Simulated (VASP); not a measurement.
Method: PBE GGA, VASP's PBE PAW potentials (set 64) (plane waves; VASP 6.6.1).

The input files of a VASP run:

### KPOINTS
```
Automatic mesh
0
Monkhorst-Pack
 2 2 1
```

POSCAR:
```
Pt37 less a layer
1.0
  8.4146912141   0.0000000000   0.0000000000
  4.2073456071   7.2873362926   0.0000000000
  0.0000000000   0.0000000000  21.0374353669
Pt
28
Cart
  1.4024471332   0.8097032228   9.3736290390
  4.2073413997   0.8097032228   9.3736290390
  7.0122440809   0.8097032228   9.3736290390
  2.8048942665   3.2388128912   9.3736290390
  5.6097885330   3.2388128912   9.3736290390
  8.4146912141   3.2388128912   9.3736290390
  4.2073456071   5.6679298470   9.3736290390
  7.0122398736   5.6679298470   9.3736290390
  9.8171425547   5.6679298470   9.3736290390
  0.0000000000   1.6194064456  11.6638063279
  2.8048942665   1.6194064456  11.6638063279
  5.6097969476   1.6194064456  11.6638063279
  1.4024513406   4.0485234014  11.6638063279
  4.2073456071   4.0485234014  11.6638063279
  7.0122482882   4.0485234014  11.6638063279
  2.8048984739   6.4776330698  11.6638063279
  5.6097927403   6.4776330698  11.6638063279
  8.4146954215   6.4776330698  11.6638063279
  0.0000000000   0.0000000000  13.9540046543
  2.8048942665   0.0000000000  13.9540046543
  5.6097969476   0.0000000000  13.9540046543
  1.4024471333   2.4291096684  13.9540046543
  4.2073413997   2.4291096684  13.9540046543
  7.0122440809   2.4291096684  13.9540046543
  2.8048984738   4.8582266242  13.9540046543
  5.6097927403   4.8582266242  13.9540046543
  8.4146954215   4.8582266242  13.9540046543
  5.6097885330   3.2388128912  15.6604982989
```

### INCAR
```
# general
SYSTEM  = Pt37 less a layer
PREC    = Normal
ENCUT   = 400   # plane-wave cut-off (eV)
LREAL   = Auto   # projection in real space or not
LASPH   = .True.
ISYM    = 0

# electronic loop
EDIFF   = 1E-5
NELM    = 100
NELMIN  = 4
ALGO    = Fast   # Davidson, then RMM-DIIS
LMAXMIX = 6   # l cut-off of mixed one-centre charges

# smearing
ISMEAR  = 1
SIGMA   = 0.1

# functional
GGA     = PE   # PBE

# ions
IBRION  = 2   # conjugate gradients
NSW     = 60   # most ionic steps
ISIF    = 2
EDIFFG  = -0.03   # ionic stop

# output
LWAVE   = .False.
LCHARG  = .False.
```

POTCAR, in this order: Pt (PBE.64 set). Program: vasp_std.

Output

OSZICAR:
```
...
RMM:   5    -0.157749580329E+03    0.22755E-02   -0.33244E-03  2037   0.138E-01    0.262E-01
RMM:   6    -0.157749267816E+03    0.31251E-03   -0.15153E-03  2040   0.862E-02    0.155E-01
RMM:   7    -0.157749128110E+03    0.13971E-03   -0.92209E-04  2037   0.677E-02    0.841E-02
RMM:   8    -0.157749104834E+03    0.23276E-04   -0.29347E-04  2088   0.393E-02    0.798E-02
RMM:   9    -0.157749073933E+03    0.30902E-04   -0.10622E-04  2079   0.213E-02    0.489E-02
RMM:  10    -0.157749054084E+03    0.19849E-04   -0.60608E-05  1926   0.153E-02    0.176E-02
RMM:  11    -0.157749055186E+03   -0.11019E-05   -0.15730E-05  1143   0.786E-03
   5 F= -.15774906E+03 E0= -.15773430E+03  d E =-.365582E-01
       N       E                     dE             d eps       ncg     rms          rms(c)
DAV:   1    -0.157748080464E+03    0.97362E-03   -0.22933E+01  2016   0.953E+00    0.932E-01
RMM:   2    -0.157775895574E+03   -0.27815E-01   -0.23937E-01  2025   0.148E+00    0.872E-01
RMM:   3    -0.157790931950E+03   -0.15036E-01   -0.59988E-02  2085   0.640E-01    0.139E+00
RMM:   4    -0.157778246912E+03    0.12685E-01   -0.17610E-02  2037   0.326E-01    0.838E-01
RMM:   5    -0.157773492431E+03    0.47545E-02   -0.61331E-03  2034   0.191E-01    0.320E-01
RMM:   6    -0.157773083018E+03    0.40941E-03   -0.29848E-03  2040   0.122E-01    0.234E-01
RMM:   7    -0.157772784730E+03    0.29829E-03   -0.18939E-03  2049   0.964E-02    0.122E-01
RMM:   8    -0.157772753191E+03    0.31539E-04   -0.59337E-04  2073   0.561E-02    0.119E-01
RMM:   9    -0.157772668255E+03    0.84936E-04   -0.22598E-04  2064   0.319E-02    0.642E-02
RMM:  10    -0.157772637555E+03    0.30700E-04   -0.10815E-04  2082   0.198E-02    0.316E-02
RMM:  11    -0.157772636004E+03    0.15509E-05   -0.32236E-05  1305   0.107E-02
   6 F= -.15777264E+03 E0= -.15775737E+03  d E =-.601390E-01
       N       E                     dE             d eps       ncg     rms          rms(c)
DAV:   1    -0.157772283456E+03    0.35410E-03   -0.11345E+00  2016   0.212E+00    0.205E-01
RMM:   2    -0.157773687062E+03   -0.14036E-02   -0.11868E-02  2025   0.330E-01    0.199E-01
RMM:   3    -0.157774331832E+03   -0.64477E-03   -0.29753E-03  2079   0.143E-01    0.300E-01
RMM:   4    -0.157773782025E+03    0.54981E-03   -0.88994E-04  2037   0.732E-02    0.203E-01
RMM:   5    -0.157773521737E+03    0.26029E-03   -0.31640E-04  2040   0.435E-02    0.713E-02
RMM:   6    -0.157773502273E+03    0.19465E-04   -0.15209E-04  2037   0.277E-02    0.540E-02
RMM:   7    -0.157773494589E+03    0.76840E-05   -0.98774E-05  2022   0.218E-02
   7 F= -.15777349E+03 E0= -.15775822E+03  d E =-.609976E-01
       N       E                     dE             d eps       ncg     rms          rms(c)
DAV:   1    -0.157778353767E+03   -0.48515E-02   -0.80402E+00  2016   0.565E+00    0.566E-01
RMM:   2    -0.157798156485E+03   -0.19803E-01   -0.86618E-02  2028   0.883E-01    0.121E+00
RMM:   3    -0.157787420101E+03    0.10736E-01   -0.20511E-02  2088   0.381E-01    0.337E-01
RMM:   4    -0.157789831941E+03   -0.24118E-02   -0.76580E-03  2037   0.207E-01    0.674E-01
RMM:   5    -0.157787106683E+03    0.27253E-02   -0.27167E-03  2031   0.126E-01    0.289E-01
RMM:   6    -0.157786779275E+03    0.32741E-03   -0.14580E-03  2031   0.857E-02    0.177E-01
RMM:   7    -0.157786696192E+03    0.83083E-04   -0.60390E-04  2043   0.569E-02    0.957E-02
RMM:   8    -0.157786621826E+03    0.74366E-04   -0.19466E-04  2070   0.311E-02    0.512E-02
RMM:   9    -0.157786603649E+03    0.18177E-04   -0.96177E-05  2055   0.196E-02    0.376E-02
RMM:  10    -0.157786590097E+03    0.13552E-04   -0.43462E-05  1506   0.125E-02    0.141E-02
RMM:  11    -0.157786590327E+03   -0.22963E-06   -0.13411E-05  1104   0.750E-03
   8 F= -.15778659E+03 E0= -.15777081E+03  d E =-.130957E-01
       N       E                     dE             d eps       ncg     rms          rms(c)
DAV:   1    -0.157786509164E+03    0.80933E-04   -0.23291E+00  2016   0.304E+00    0.304E-01
RMM:   2    -0.157792025408E+03   -0.55162E-02   -0.25083E-02  2025   0.476E-01    0.631E-01
RMM:   3    -0.157789087851E+03    0.29376E-02   -0.59714E-03  2079   0.206E-01    0.176E-01
RMM:   4    -0.157789872090E+03   -0.78424E-03   -0.22385E-03  2034   0.112E-01    0.380E-01
RMM:   5    -0.157789005218E+03    0.86687E-03   -0.77816E-04  2031   0.679E-02    0.147E-01
RMM:   6    -0.157788934427E+03    0.70792E-04   -0.42698E-04  2031   0.465E-02    0.975E-02
RMM:   7    -0.157788918327E+03    0.16100E-04   -0.18852E-04  2040   0.313E-02    0.618E-02
RMM:   8    -0.157788887640E+03    0.30687E-04   -0.63534E-05  1773   0.180E-02    0.301E-02
RMM:   9    -0.157788882338E+03    0.53027E-05   -0.30135E-05  1279   0.112E-02
   9 F= -.15778888E+03 E0= -.15777288E+03  d E =-.153877E-01
       N       E                     dE             d eps       ncg     rms          rms(c)
DAV:   1    -0.157788838208E+03    0.49433E-04   -0.11328E-01  2064   0.670E-01    0.669E-02
RMM:   2    -0.157789109107E+03   -0.27090E-03   -0.12695E-03  2034   0.106E-01    0.143E-01
RMM:   3    -0.157788962317E+03    0.14679E-03   -0.30135E-04  2097   0.460E-02    0.420E-02
RMM:   4    -0.157789001522E+03   -0.39205E-04   -0.11137E-04  2024   0.249E-02    0.832E-02
RMM:   5    -0.157788962055E+03    0.39467E-04   -0.40621E-05  1440   0.152E-02    0.375E-02
RMM:   6    -0.157788957689E+03    0.43659E-05   -0.22019E-05  1115   0.105E-02
  10 F= -.15778896E+03 E0= -.15777291E+03  d E =-.154631E-01
       N       E                     dE             d eps       ncg     rms          rms(c)
DAV:   1    -0.157789286773E+03   -0.32472E-03   -0.12612E+00  2016   0.224E+00    0.242E-01
RMM:   2    -0.157792864664E+03   -0.35779E-02   -0.16080E-02  2028   0.361E-01    0.572E-01
RMM:   3    -0.157790761572E+03    0.21031E-02   -0.35798E-03  2049   0.158E-01    0.198E-01
RMM:   4    -0.157791054465E+03   -0.29289E-03   -0.13799E-03  2058   0.866E-02    0.249E-01
RMM:   5    -0.157790593295E+03    0.46117E-03   -0.55476E-04  2031   0.548E-02    0.137E-01
RMM:   6    -0.157790517557E+03    0.75738E-04   -0.27681E-04  2027   0.378E-02    0.874E-02
RMM:   7    -0.157790496298E+03    0.21259E-04   -0.16656E-04  2019   0.279E-02    0.609E-02
RMM:   8    -0.157790476248E+03    0.20050E-04   -0.55011E-05  1756   0.172E-02    0.287E-02
RMM:   9    -0.157790470059E+03    0.61892E-05   -0.15712E-05  1143   0.857E-03
  11 F= -.15779047E+03 E0= -.15777446E+03  d E =-.151237E-02
       N       E                     dE             d eps       ncg     rms          rms(c)
DAV:   1    -0.157790473501E+03    0.27469E-05   -0.18098E-02  2112   0.268E-01    0.318E-02
RMM:   2    -0.157790528117E+03   -0.54616E-04   -0.26167E-04  2022   0.453E-02    0.727E-02
RMM:   3    -0.157790494225E+03    0.33892E-04   -0.59663E-05  1860   0.203E-02    0.248E-02
RMM:   4    -0.157790501975E+03   -0.77495E-05   -0.23402E-05  1155   0.111E-02
  12 F= -.15779050E+03 E0= -.15777444E+03  d E =-.154429E-02
       N       E                     dE             d eps       ncg     rms          rms(c)
DAV:   1    -0.157790553783E+03   -0.59558E-04   -0.93373E-01  2016   0.192E+00    0.184E-01
RMM:   2    -0.157792667326E+03   -0.21135E-02   -0.11630E-02  2028   0.311E-01    0.411E-01
RMM:   3    -0.157791476566E+03    0.11908E-02   -0.25401E-03  2046   0.135E-01    0.109E-01
RMM:   4    -0.157791556548E+03   -0.79982E-04   -0.78300E-04  2052   0.686E-02    0.152E-01
RMM:   5    -0.157791464369E+03    0.92179E-04   -0.25587E-04  2037   0.393E-02    0.910E-02
RMM:   6    -0.157791480760E+03   -0.16391E-04   -0.13557E-04  2038   0.255E-02    0.977E-02
RMM:   7    -0.157791436394E+03    0.44366E-04   -0.10094E-04  2008   0.215E-02    0.585E-02
RMM:   8    -0.157791407169E+03    0.29225E-04   -0.43227E-05  1531   0.153E-02    0.203E-02
RMM:   9    -0.157791405561E+03    0.16084E-05   -0.12413E-05  1107   0.757E-03
  13 F= -.15779141E+03 E0= -.15777536E+03  d E =-.903586E-03
```

File OUTCAR:
```
------------------------ aborting loop because EDIFF is reached ----------------------------------------
  FORCE on cell =-STRESS in cart. coord.  units (eV):
  Direction    XX          YY          ZZ          XY          YZ          ZX
  --------------------------------------------------------------------------------------
  Total      -37.7280667    -37.7309391     -0.4332514      0.0022918      0.0000008      0.0001273
  in kB      -46.8570932    -46.8606606     -0.5380849      0.0028464      0.0000010      0.0001581
  external PRESSURE =     -31.4186129 kB  Pullay stress =       0.0000000 kB
  volume of cell :     1290.03
      direct lattice vectors                 reciprocal lattice vectors
     8.414691214  0.000000000  0.000000000     0.118839774 -0.068612176  0.000000000
     4.207345607  7.287336293  0.000000000     0.000000000  0.137224352  0.000000000
     0.000000000  0.000000000 21.037435367     0.000000000  0.000000000  0.047534311
 POSITION                                       TOTAL-FORCE (eV/Angst)
 -----------------------------------------------------------------------------------
      1.40245      0.80970      9.32259         0.000003      0.000018      0.008663
      4.20425      0.80699      9.34125        -0.001878     -0.009517      0.002208
      7.01533      0.80699      9.34124         0.001991     -0.009664      0.002399
      2.80100      3.23749      9.34125        -0.009201      0.003152      0.002272
      5.60987      3.23886      9.35507        -0.000285     -0.000152      0.013219
      8.41859      3.23749      9.34124         0.009429      0.003111      0.002274
      4.20654      5.67196      9.34124        -0.007386      0.006534      0.002380
      7.01305      5.67197      9.34124         0.007396      0.006581      0.002191
      9.81714      5.66793      9.34264         0.000084      0.000019     -0.015736
      8.41661      1.61829     11.67434         0.003358     -0.001987      0.017349
      2.80297      1.61829     11.67433        -0.003387     -0.001923      0.017339
      5.60979      1.62596     11.65785         0.000012     -0.007242      0.010468
      9.81714      4.04668     11.64961         0.000038     -0.007316     -0.012540
      4.21302      4.04524     11.65785        -0.006299      0.003635      0.010457
      7.00657      4.04524     11.65786         0.006284      0.003612      0.010581
     11.22118      6.47855     11.64961         0.006350      0.003649     -0.012526
      5.60979      6.47985     11.67434        -0.000070      0.003891      0.017343
      8.41309      6.47855     11.64961        -0.006306      0.003668     -0.012530
     12.61735      7.28463     13.99905         0.004026      0.002334      0.004492
      7.01693      7.28463     13.99904        -0.004103      0.002356      0.004601
      9.81713      7.27555     13.96073         0.000051     -0.013723     -0.022802
      9.81714      2.43452     13.99904        -0.000020     -0.004708      0.004551
      4.09940      2.36679     13.95598        -0.009610     -0.005532     -0.000171
      7.12018      2.36679     13.95599         0.009594     -0.005611     -0.000095
     11.20938      4.86411     13.96073        -0.011875      0.006885     -0.022888
      5.60979      4.98286     13.95599        -0.000076      0.011105     -0.000111
      8.42489      4.86411     13.96072         0.011873      0.006825     -0.022684
      5.60979      3.23881     15.82303         0.000007     -0.000001     -0.010703
 -----------------------------------------------------------------------------------
    total drift:                               -0.000015     -0.000003     -0.143141
  FREE ENERGIE OF THE ION-ELECTRON SYSTEM (eV)
  ---------------------------------------------------
  free  energy   TOTEN  =      -157.7914055608 eV

  energy  without entropy=     -157.7432812489  energy(sigma->0) =     -157.77536412

 reached required accuracy - stopping structural energy minimisation
```
(Selected blocks of OUTCAR.)

**CONTCAR**
```
Pt37 less a layer
   1.00000000000000
     8.4146912140999994    0.0000000000000000    0.0000000000000000
     4.2073456070999997    7.2873362926000000    0.0000000000000000
     0.0000000000000000    0.0000000000000000   21.0374353668999987
  Pt
    28
Direct
     0.1111111302708516    0.1111108132887744    0.4431429842460594
     0.4442629698261965    0.1107388321536086    0.4440297578234375
     0.7783311049891981    0.1107382436243085    0.4440293156298891
     0.1107390526729099    0.4442628165630320    0.4440297571153732
     0.4444503363592751    0.4444503663188998    0.4446867770439920
     0.7783319088615274    0.4442630238107430    0.4440294559845169
     0.1107383099200904    0.7783311856020371    0.4440292226538849
     0.4442630372662317    0.7783320616482633    0.4440293618217452
     0.7777773935885872    0.7777777233963132    0.4440958908081142
     0.8891935975823686    0.2220694097671389    0.5549315740537089
     0.2220693850505830    0.2220691917677314    0.5549314233417340
     0.5551055138225510    0.2231209802277301    0.5541478446695910
     0.8890151396960352    0.5553023572026280    0.5537562562904248
     0.2231211441665366    0.5551054744096396    0.5541477823341842
     0.5551059915706285    0.5551060842613446    0.5541485568839739
     0.8890149970625981    0.8890153524401710    0.5537562386398188
     0.2220695574191080    0.8891934873398823    0.5549314934280396
     0.5553022001009030    0.8890153905639454    0.5537562568890287
     0.9996284506623041    0.9996282760329289    0.6654351921261127
     0.3340761708956404    0.9996282153508801    0.6654349428050007
     0.6674746008186722    0.9983828934855619    0.6636138423304510
     0.9996283861896061    0.3340760180347919    0.6654349554316326
     0.3247813399637250    0.3247811219931307    0.6633879579179942
     0.6837704666677258    0.3247807697946564    0.6633882547973577
     0.9983827565630808    0.6674748895118312    0.6636136401146543
     0.3247809190053400    0.6837703688126330    0.6633882166743125
     0.6674744066173519    0.6674748452889996    0.6636132585744667
     0.4444437323903707    0.4444438073083929    0.7521367895705050
```

The cell holds a wide vacuum, so values per volume refer to the whole cell.

The cell is a thin slab with vacuum, built from Pt (fcc): a Pt adatom in an fcc hollow site of the close-packed face, one end point of a hop between hollow sites.
